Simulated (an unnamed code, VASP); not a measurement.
# Cross-check of Ta (Ta slab, plane (3, 1, 0)) between VASP and the unnamed code, part 2 of 3

Wanted: the spread between two codes on one cell, functional and k mesh. Of the first pair: The structure shown is the start of the unnamed-code relaxation below; VASP solves that cell, so the two are compared at the walk's first step.

VASP 6.6.1 and the unnamed code.

So far: Starting point; the unnamed code: relaxation, PBEsol.

## Step 3: VASP: single point, PBEsol, start cell, pair 1

Level of this step: PBEsol; plane waves and PAW (Ta_pv) (VASP).

The same cell, functional, mesh and smearing now go to VASP, with its own data sets.

Lines of VASP's logs that name or quote its potential files are left out.

INCAR

```
SYSTEM = Ta
PREC = Accurate
ENCUT = 400
EDIFF = 1E-06
NELM = 120
ISMEAR = -1
SIGMA = 0.1
LREAL = .FALSE.
ALGO = Normal
GGA = PS
NBANDS = 129
LASPH = .TRUE.
LORBIT = 11
LWAVE = .FALSE.
LCHARG = .FALSE.
ISIF = 2
GGA_COMPAT = .FALSE.
KPAR = 4
```

POSCAR

```
Ta
1.0
    5.4766761838      0.0000000000      0.0000000000
    0.9957593061      3.1488674087      0.0000000000
    0.0000000000      0.0000000000     29.7985010762
Ta
19
Direct
    0.8000001971      0.5999998157      0.1677936748
    0.2000001824      0.8999998231      0.2028411088
    0.6000001918      0.1999998184      0.2378885428
    0.0000001441      0.4999998423      0.2729359936
    0.4000001414      0.7999998436      0.3079834444
    0.8000001388      0.0999998449      0.3430308784
    0.2000000910      0.3999998688      0.3780783124
    0.6000001005      0.6999998641      0.4131257464
    0.0000000689      0.9999998798      0.4481731804
    0.4000001414      0.2999998436      0.4832206312
    0.8000002139      0.5999998073      0.5182680820
    0.2000001824      0.8999998231      0.5533155160
    0.6000001918      0.1999998184      0.5883629500
    0.0000001441      0.4999998423      0.6234103840
    0.4000001414      0.7999998436      0.6584578180
    0.8000001388      0.0999998449      0.6935052688
    0.2000000910      0.3999998688      0.7285527196
    0.6000001005      0.6999998641      0.7636001536
    0.0000000857      0.9999998714      0.7986475876
```

KPOINTS

```
Automatic mesh
0
Gamma
7 7 1
0 0 0
```

PAW data sets: Ta_pv (PBE family, release 64).

Command:

```
> mpirun -np 4 vasp_std
```

Numbers of over 12 decimals in the logs are rounded to 6 here.

The log of the run:

```text
[banner, memory and clock lines left out]
running    4 mpi-ranks, on    1 nodes
 distrk:  each k-point on    1 cores,    4 groups
 distr:  one band on    1 cores,    1 groups

 POSCAR found type information on POSCAR Ta
 POSCAR found :  1 types and      19 ions
|                                                                             |
|               ----> ADVICE to this user running VASP <----                  |
|                                                                             |
|     You have a (more or less) 'large supercell' and for larger cells it     |
|     might be more efficient to use real-space projection operators.         |
|     Therefore, try LREAL= Auto in the INCAR file.                           |
|     Mind: For very accurate calculation, you might also keep the            |
|     reciprocal projection scheme (i.e. LREAL=.FALSE.).                      |
|                                                                             |

|                                                                             |
|               ----> ADVICE to this user running VASP <----                  |
|                                                                             |
|     You enforced a specific xc type in the INCAR file but a different       |
|     [... a line on the potential file left out ...]
|     I HOPE YOU KNOW WHAT YOU ARE DOING!                                     |
|                                                                             |

 LDA part: xc-table for (Slater+PW92), standard interpolation
 POSCAR, INCAR and KPOINTS ok, starting setup
 FFT: planning ... GRIDC
 FFT: planning ... GRID_SOFT
 FFT: planning ... GRID
 WAVECAR not read
 entering main loop
       N       E                     dE             d eps       ncg     rms          rms(c)
DAV:   1     0.194320255469E+04    0.19432E+04   -0.10403E+05  4912   0.131E+03
DAV:   2    -0.143847103324E+03   -0.20870E+04   -0.20253E+04  4624   0.426E+02
DAV:   3    -0.246743167071E+03   -0.10290E+03   -0.97861E+02  5416   0.820E+01
DAV:   4    -0.251145678172E+03   -0.44025E+01   -0.43229E+01  5440   0.153E+01
DAV:   5    -0.251318454333E+03   -0.17278E+00   -0.17194E+00  5600   0.262E+00    0.592E+01
DAV:   6    -0.590806271171E+03   -0.33949E+03   -0.22741E+03  6365   0.120E+02    0.752E+01
DAV:   7    -0.264434338315E+03    0.32637E+03   -0.42248E+03  5968   0.593E+01    0.528E+01
DAV:   8    -0.250432760696E+03    0.14002E+02   -0.52103E+02  5095   0.462E+01    0.223E+01
DAV:   9    -0.237288685485E+03    0.13144E+02   -0.11818E+02  5496   0.239E+01    0.146E+01
DAV:  10    -0.236575862319E+03    0.71282E+00   -0.26347E+01  5392   0.129E+01    0.121E+01
DAV:  11    -0.236213686225E+03    0.36218E+00   -0.44530E+00  5544   0.648E+00    0.116E+01
DAV:  12    -0.235068819085E+03    0.11449E+01   -0.10370E+00  5096   0.359E+00    0.970E+00
DAV:  13    -0.234260603768E+03    0.80822E+00   -0.32243E-01  5136   0.179E+00    0.801E+00
DAV:  14    -0.233206908380E+03    0.10537E+01   -0.55784E-01  4784   0.178E+00    0.535E+00
[...]
DAV:  24    -0.232115882836E+03   -0.18129E-02   -0.52958E-04  4608   0.667E-02    0.469E-02
DAV:  25    -0.232116558091E+03   -0.67526E-03   -0.19523E-04  4896   0.337E-02    0.208E-02
DAV:  26    -0.232116748667E+03   -0.19058E-03   -0.81304E-05  4984   0.273E-02    0.110E-02
DAV:  27    -0.232116791878E+03   -0.43212E-04   -0.24260E-05  3688   0.156E-02    0.739E-03
DAV:  28    -0.232116813976E+03   -0.22098E-04   -0.50517E-06  3808   0.560E-03    0.218E-03
DAV:  29    -0.232116824281E+03   -0.10305E-04   -0.19939E-06  3392   0.344E-03    0.151E-03
DAV:  30    -0.232116828208E+03   -0.39272E-05   -0.97912E-07  3184   0.201E-03    0.900E-04
DAV:  31    -0.232116828769E+03   -0.56027E-06   -0.24426E-07  2936   0.108E-03
   1 F= -.23211683E+03 E0= -.23171283E+03  d E =-.808001E+00
```

OUTCAR, selected parts (step 3):

```text
ion  position               nearest neighbor table
   1  0.800  0.600  0.168-   3 2.86   3 2.86   2 2.86   2 2.86   4 3.30   2 3.30
   2  0.200  0.900  0.203-   1 2.86   1 2.86   3 2.86   3 2.86   4 2.86   4 2.86   3 3.30   1 3.30
                             5 3.30
   3  0.600  0.200  0.238-   1 2.86   1 2.86   4 2.86   4 2.86   2 2.86   2 2.86   5 2.86   5 2.86
                             2 3.30   4 3.30   6 3.30
   4  0.000  0.500  0.273-   3 2.86   3 2.86   5 2.86   5 2.86   6 2.86   6 2.86   2 2.86   2 2.86
                             7 3.30   1 3.30   5 3.30   3 3.30
   5  0.400  0.800  0.308-   7 2.86   7 2.86   6 2.86   6 2.86   4 2.86   4 2.86   3 2.86   3 2.86
                             8 3.30   6 3.30   4 3.30   2 3.30
   6  0.800  0.100  0.343-   7 2.86   7 2.86   8 2.86   8 2.86   5 2.86   5 2.86   4 2.86   4 2.86
                             9 3.30   5 3.30   7 3.30   3 3.30
   7  0.200  0.400  0.378-   6 2.86   6 2.86   9 2.86   9 2.86   5 2.86   5 2.86   8 2.86   8 2.86
                             8 3.30   4 3.30  10 3.30   6 3.30
   8  0.600  0.700  0.413-   9 2.86   9 2.86   6 2.86   6 2.86   7 2.86   7 2.86  10 2.86  10 2.86
                             5 3.30   7 3.30   9 3.30  11 3.30
   9  0.000  1.000  0.448-   7 2.86   7 2.86   8 2.86   8 2.86  11 2.86  11 2.86  10 2.86  10 2.86
                             6 3.30  10 3.30   8 3.30  12 3.30
  10  0.400  0.300  0.483-  12 2.86  12 2.86   8 2.86   8 2.86  11 2.86   9 2.86   9 2.86  11 2.86
                            11 3.30   9 3.30  13 3.30   7 3.30
  11  0.800  0.600  0.518-  13 2.86  13 2.86  12 2.86  12 2.86   9 2.86   9 2.86  10 2.86  10 2.86
                            14 3.30  10 3.30  12 3.30   8 3.30
  12  0.200  0.900  0.553-  11 2.86  11 2.86  14 2.86  14 2.86  13 2.86  13 2.86  10 2.86  10 2.86
                            15 3.30  13 3.30  11 3.30   9 3.30
  13  0.600  0.200  0.588-  14 2.86  14 2.86  11 2.86  11 2.86  15 2.86  15 2.86  12 2.86  12 2.86
                            12 3.30  16 3.30  10 3.30  14 3.30
  14  0.000  0.500  0.623-  13 2.86  13 2.86  12 2.86  12 2.86  15 2.86  15 2.86  16 2.86  16 2.86
                            11 3.30  15 3.30  13 3.30  17 3.30
  15  0.400  0.800  0.658-  13 2.86  13 2.86  14 2.86  14 2.86  16 2.86  16 2.86  17 2.86  17 2.86
                            12 3.30  14 3.30  16 3.30  18 3.30
  16  0.800  0.100  0.694-  17 2.86  17 2.86  15 2.86  15 2.86  14 2.86  14 2.86  18 2.86  18 2.86
                            19 3.30  13 3.30  15 3.30  17 3.30
  17  0.200  0.400  0.729-  19 2.86  19 2.86  16 2.86  16 2.86  18 2.86  18 2.86  15 2.86  15 2.86
                            18 3.30  16 3.30  14 3.30
  18  0.600  0.700  0.764-  19 2.86  19 2.86  17 2.86  17 2.86  16 2.86  16 2.86  17 3.30  19 3.30
                            15 3.30
  19  0.000  1.000  0.799-  17 2.86  17 2.86  18 2.86  18 2.86  16 3.30  18 3.30

  LATTYP: Found a base centered orthorhombic cell.
 ALAT       =     3.3025599999
 B/A-ratio  =     3.1622776602
 C/A-ratio  =     9.0228492674

 Subroutine GETGRP returns: Found  4 space group operations
 (whereof  2 operations were pure point group operations)

The static configuration has the point symmetry C_1h.
 The point group associated with its full space group is C_2h.

 Found     16 irreducible k-points:

   k-points           NKPTS =     16   k-points in BZ     NKDIM =     16   number of bands    NBANDS=    129

   dimension x,y,z NGX =    36 NGY =   24 NGZ =  196
   dimension x,y,z NGXF=    72 NGYF=   48 NGZF=  392

   ENCUT  =  400.0 eV  29.40 Ry    5.42 a.u.   8.93  5.39 48.59*2*pi/ulx,y,z

   NELECT =     209.0000    total number of electrons

 k-points in reciprocal lattice and weights: Automatic mesh
   0.00000000  0.00000000  0.00000000       0.020
   0.14285714  0.00000000  0.00000000       0.041
   0.28571429 -0.00000000  0.00000000       0.041
   0.42857143  0.00000000  0.00000000       0.041
   0.00000000  0.14285714  0.00000000       0.082
   0.28571429  0.14285714  0.00000000       0.082
   0.42857143  0.14285714  0.00000000       0.082
  -0.42857143  0.14285714  0.00000000       0.041
   0.00000000  0.28571429  0.00000000       0.082
[...]
-0.42857143  0.42857143  0.00000000       0.082
  -0.28571429  0.42857143  0.00000000       0.041

 average (electrostatic) potential at core
       1 -40.2315       2 -39.7514       3 -39.2722       4 -39.2717       5 -39.1907
       6 -39.1448       7 -39.1479       8 -39.1452       9 -39.1437      10 -39.1486
      11 -39.1437      12 -39.1452      13 -39.1479      14 -39.1448      15 -39.1907
      16 -39.2717      17 -39.2722      18 -39.7514      19 -40.2315

 E-fermi :   2.4106

 k-point     1 :       0.0000    0.0000    0.0000
  band No.  band energies     occupation
    ...
     93       2.3456      1.31406
     94       2.4095      1.00567
     95       2.4389      0.85965
     96       2.5180      0.50913
     97       2.5188      0.50611
     98       2.5446      0.41509
     99       2.6234      0.21290
    100       2.7073      0.09788
    101       2.7150      0.09096
    102       2.7655      0.05588
    ...

 k-point     2 :       0.1429    0.0000    0.0000
  band No.  band energies     occupation
    ...
     93       2.0730      1.93390
     94       2.1219      1.89440
     95       2.2191      1.74306
     96       2.4483      0.81361
     97       2.4543      0.78488
     98       2.5862      0.29445
     99       2.6434      0.17758
    100       2.7472      0.06674
    101       2.8271      0.03058
    102       2.9128      0.01309
    ...

 k-point     3 :       0.2857   -0.0000    0.0000
  band No.  band energies     occupation
    ...
     94       2.1064      1.90885
     95       2.2458      1.67726
     96       2.3664      1.21743
     97       2.4300      0.90342
     98       2.5043      0.56283
     99       2.6000      0.26166
    100       2.6116      0.23627
    101       2.6571      0.15670
    102       2.7235      0.08383
    103       2.7474      0.06661
    ...

  Total      -17.2798824    -19.2248916    -14.3274606     -0.6834066     -0.2497786      0.7898718
  in kB      -53.8747799    -59.9388803    -44.6697939     -2.1307077     -0.7787535      2.4626423
  external PRESSURE =     -52.8278181 kB  Pullay stress =       0.0000000 kB

  energy-cutoff  :      400.00
  volume of cell :      513.88
      direct lattice vectors                 reciprocal lattice vectors
     5.476676184  0.000000000  0.000000000     0.182592501 -0.057740819  0.000000000
     0.995759306  3.148867409  0.000000000     0.000000000  0.317574502  0.000000000
     0.000000000  0.000000000 29.798501076     0.000000000  0.000000000  0.033558735

 POSITION                                       TOTAL-FORCE (eV/Angst)
 -----------------------------------------------------------------------------------
      4.97880      1.88932      5.00000         0.081084     -0.025641      2.110958
      1.99152      2.83398      6.04436        -0.578273      0.182866     -0.367505
      3.48516      0.62977      7.08872         0.589719     -0.186485     -0.915184
      0.49788      1.57443      8.13308        -0.042041      0.013294     -0.539089
      2.98728      2.51909      9.17744        -0.149302      0.047213      0.021556
      4.48092      0.31489     10.22181         0.063335     -0.020028      0.079468
      1.49364      1.25955     11.26617         0.059941     -0.018955     -0.013689
      3.98304      2.20421     12.31053        -0.020912      0.006613     -0.011407
      0.99576      3.14887     13.35489        -0.002507      0.000793     -0.019315
      2.48940      0.94466     14.39925         0.000000     -0.000000      0.000000
      4.97880      1.88932     15.44361         0.002507     -0.000793      0.019315
      1.99152      2.83398     16.48797         0.020912     -0.006613      0.011407
      3.48516      0.62977     17.53233        -0.059941      0.018955      0.013689
      0.49788      1.57443     18.57669        -0.063335      0.020028     -0.079468
      2.98728      2.51909     19.62106         0.149302     -0.047213     -0.021556
      4.48092      0.31489     20.66542         0.042041     -0.013294      0.539089
      1.49364      1.25955     21.70978        -0.589719      0.186485      0.915184
      3.98304      2.20421     22.75414         0.578273     -0.182866      0.367505
      0.99576      3.14887     23.79850        -0.081084      0.025641     -2.110958
 -----------------------------------------------------------------------------------
    total drift:                                0.000611      0.001243     -0.000307

  FREE ENERGIE OF THE ION-ELECTRON SYSTEM (eV)
  ---------------------------------------------------
  free  energy   TOTEN  =      -232.1168287687 eV

  energy  without entropy=     -231.3088277390  energy(sigma->0) =     -231.71282825

 total charge
# of ion       s       p       d       tot
------------------------------------------
    1        0.382   6.040   2.308   8.731
    2        0.367   6.124   2.313   8.804
    3        0.373   6.163   2.391   8.927
    4        0.369   6.174   2.378   8.921
    5        0.369   6.170   2.393   8.932
    6        0.369   6.170   2.397   8.936
    7        0.370   6.170   2.394   8.934
    8        0.370   6.169   2.395   8.935
    9        0.370   6.169   2.396   8.936
   10        0.370   6.170   2.394   8.935
   11        0.370   6.169   2.396   8.936
   12        0.370   6.169   2.395   8.935
   13        0.370   6.170   2.394   8.934
   14        0.369   6.170   2.397   8.936
   15        0.369   6.170   2.393   8.932
   16        0.369   6.174   2.378   8.921
   17        0.373   6.163   2.391   8.927
   18        0.367   6.124   2.313   8.804
   19        0.382   6.040   2.308   8.731
--------------------------------------------------
tot          7.047 116.870  45.128 169.045

[... 3 further parts left out ...]
```

## Step 4: Differences

Known differences besides the potentials themselves: the data sets hold 247 valence electrons in the unnamed code (on its PAW soft_1 files) and 209 in VASP; the cutoff is 420 eV in the unnamed code and 400 eV in VASP; the unnamed code makes its cores anew for this functional, VASP keeps those of its PBE data sets. Total energies have different zeros and are not compared.

Forces on 7 of the 19 atoms, those with the largest forces and the largest differences (eV/Å; atoms numbered as in POSCAR):

```csv
atom,"unnamed code x, y, z","VASP x, y, z"
Ta1,"0.081, -0.026, 2.115","0.081, -0.026, 2.111"
Ta2,"-0.574, 0.182, -0.363","-0.578, 0.183, -0.368"
Ta3,"0.588, -0.186, -0.906","0.590, -0.186, -0.915"
Ta16,"0.044, -0.014, 0.534","0.042, -0.013, 0.539"
Ta17,"-0.588, 0.186, 0.906","-0.590, 0.186, 0.915"
Ta18,"0.574, -0.182, 0.363","0.578, -0.183, 0.368"
Ta19,"-0.081, 0.026, -2.115","-0.081, 0.026, -2.111"
```

The forces differ by 2.4 meV/Å r.m.s., which is 0.5 % of the r.m.s. force of 0.478 eV/Å (both taken over all components). Where the cell holds vacuum, a pressure given here is an average over it and none of the material.

## Step 5: unnamed code: relaxation, PBEsol

This run makes the geometry at which the two programs are then compared.

The structure compared here is the end of the unnamed-code relaxation.

This is the run of step 2 again, met here at its other cell.

(Continued in part 3 of 3.)

[Lines on the potential files, build, host, timing and source positions are cut from VASP's logs without a mark.]

[Logs are printed without paths, hosts, clocks, repeated set-up lines and the standing remarks that a program may print on its own settings, such as how far it seeks lower states.]

[Hosts, paths, dates, database ids (printed as entryN), source tags and the programs' standing remarks are cut or masked in the printed files.]

[VASP runs that did not converge can be left out without a line of their own.]
